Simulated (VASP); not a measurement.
Computed with PBEsol GGA, VASP's PBE PAW potentials (set 64) (plane waves; VASP).

VASP input:

### POSCAR
```
Sn2Si6
1.0
 -0.1265091331   5.6606878542   5.7585234936
  5.6606878542  -0.1265091331   5.7585234936
  2.7670893605   2.7670893605   0.0000000000
Sn Si
2 6
Cartesian
  5.5341787214   5.5341787214  11.3020362781
  1.3835446800   1.3835446800   1.6546415825
  5.5578285871   8.2776182156   8.6962496867
  4.1269841748   1.4071945463   4.2604281739
  8.2776182156   5.5578285871   8.6962496867
  1.4071945463   4.1269841748   4.2604281739
  2.7670893608   2.7670893608   5.7488818549
  4.1506340405   4.1506340405   7.2077960057
```

INCAR:
```
ALGO = Normal
EDIFF = 1E-7
ENCUT = 400
GGA = PS
ICHARG = 11
ISMEAR = 0
LASPH = .TRUE.
LCHARG = .FALSE.
LMAXMIX = 4
LORBIT = 11
LREAL = .FALSE.
LWAVE = .FALSE.
NELM = 100
PREC = Accurate
SIGMA = 0.05
SYSTEM = Sn2Si6
```

### KPOINTS
```
k-points along high-symmetry lines
8
Line-mode
Reciprocal
  0.000000   0.000000   0.000000 ! GAMMA
 -0.500000  -0.500000   0.000000 ! Y

 -0.500000  -0.500000   0.000000 ! Y
 -0.625000  -0.375000   0.000000 ! C_0

 -0.375000   0.375000   0.000000 ! SIGMA_0
  0.000000   0.000000   0.000000 ! GAMMA

  0.000000   0.000000   0.000000 ! GAMMA
  0.500000   0.500000   0.500000 ! Z

  0.500000   0.500000   0.500000 ! Z
  0.125000   0.875000   0.500000 ! A_0

 -0.125000   0.125000   0.500000 ! E_0
  0.000000   0.000000   0.500000 ! T

  0.000000   0.000000   0.500000 ! T
 -0.500000  -0.500000   0.000000 ! Y

  0.000000   0.000000   0.000000 ! GAMMA
 -0.500000   0.000000   0.000000 ! S

 -0.500000   0.000000   0.000000 ! S
  0.000000   0.500000   0.500000 ! R

  0.000000   0.500000   0.500000 ! R
  0.500000   0.500000   0.500000 ! Z

  0.500000   0.500000   0.500000 ! Z
  0.000000   0.000000   0.500000 ! T
```

POTCAR, in this order: Sn_d Si (PBE.64 set). Program: vasp_std. Read from the step before: CHGCAR.

Output of the run:

### OSZICAR
```
       N       E                     dE             d eps       ncg     rms          rms(c)
DAV:   1     0.347810236750E+03    0.34781E+03   -0.19600E+04  5470   0.156E+03
DAV:   2     0.632744117713E+01   -0.34148E+03   -0.33401E+03  5566   0.389E+02
DAV:   3    -0.378954940161E+02   -0.44223E+02   -0.43188E+02  6758   0.136E+02
DAV:   4    -0.398052367052E+02   -0.19097E+01   -0.18759E+01  6548   0.294E+01
DAV:   5    -0.398816335328E+02   -0.76397E-01   -0.76046E-01  8312   0.574E+00
DAV:   6    -0.398835233767E+02   -0.18898E-02   -0.18891E-02  7392   0.563E-01
DAV:   7    -0.398835807028E+02   -0.57326E-04   -0.57324E-04  8364   0.101E-01
DAV:   8    -0.398835835954E+02   -0.28925E-05   -0.28916E-05  7413   0.128E-02
DAV:   9    -0.398835837144E+02   -0.11906E-06   -0.12017E-06  4840   0.248E-03
DAV:  10    -0.398835837262E+02   -0.11813E-07   -0.10686E-07  4528   0.120E-03
   1 F= -.39883584E+02 E0= -.39881713E+02  d E =-.374242E-02
```

**OUTCAR**
```
 val. band max:        6.3654641939   @ k =  -0.5893  -0.4107   0.0000

 cond. band min:       6.3867693502   @ k =  -0.2857  -0.2857   0.0000



 k-point     1 :       0.0000    0.0000    0.0000
  band No.  band energies     occupation
      1     -15.3278      2.00000
      2     -15.1387      2.00000
      3     -15.1037      2.00000
      4     -15.0347      2.00000
      5     -15.0005      2.00000
      6     -14.8942      2.00000
      7     -14.8347      2.00000
      8     -14.8328      2.00000
      9     -14.7748      2.00000
     10     -14.6297      2.00000
     11      -5.7836      2.00000
     12      -3.8745      2.00000
     13      -3.5489      2.00000
     14      -1.9325      2.00000
     15      -1.8777      2.00000
     16      -1.2119      2.00000
     17      -0.7756      2.00000
     18       2.8917      2.00000
     19       3.2164      2.00000
     20       4.2909      2.00000
     21       4.3170      2.00000
     22       4.4555      2.00000
     23       4.9884      2.00000
     24       5.9779      2.00000
     25       6.0480      2.00000
     26       6.5001      0.00025
     27       6.6297      0.00000
     28       6.6772      0.00000
     29       6.7351      0.00000
     30       7.2833      0.00000
     31       7.8448      0.00000

 k-point     2 :      -0.0714   -0.0714    0.0000
  band No.  band energies     occupation
      1     -15.3278      2.00000
      2     -15.1387      2.00000
      3     -15.1036      2.00000
      4     -15.0348      2.00000
      5     -15.0005      2.00000
      6     -14.8941      2.00000
      7     -14.8346      2.00000
      8     -14.8328      2.00000
      9     -14.7748      2.00000
     10     -14.6298      2.00000
     11      -5.7637      2.00000
     12      -3.8851      2.00000
     13      -3.5733      2.00000
     14      -2.3694      2.00000
     15      -1.4842      2.00000
     16      -1.0814      2.00000
     17      -0.7345      2.00000
     18       2.9111      2.00000
...
```

The run gives a metal: band 26 is empty at Γ but filled elsewhere on the path. The "val. band max" and "cond. band min" lines only split the sampled states by their occupation, so their difference is no band gap.

The density is held fixed in this step, so its total energy and stress have no physical meaning. Unless said otherwise, spin-orbit coupling is left out, though it shifts the bands of the heavy elements here.

The structure was generated: Sn2Si6 was put into an ordered model structure (Cmcm), which need not be its known phase. It was relaxed first.
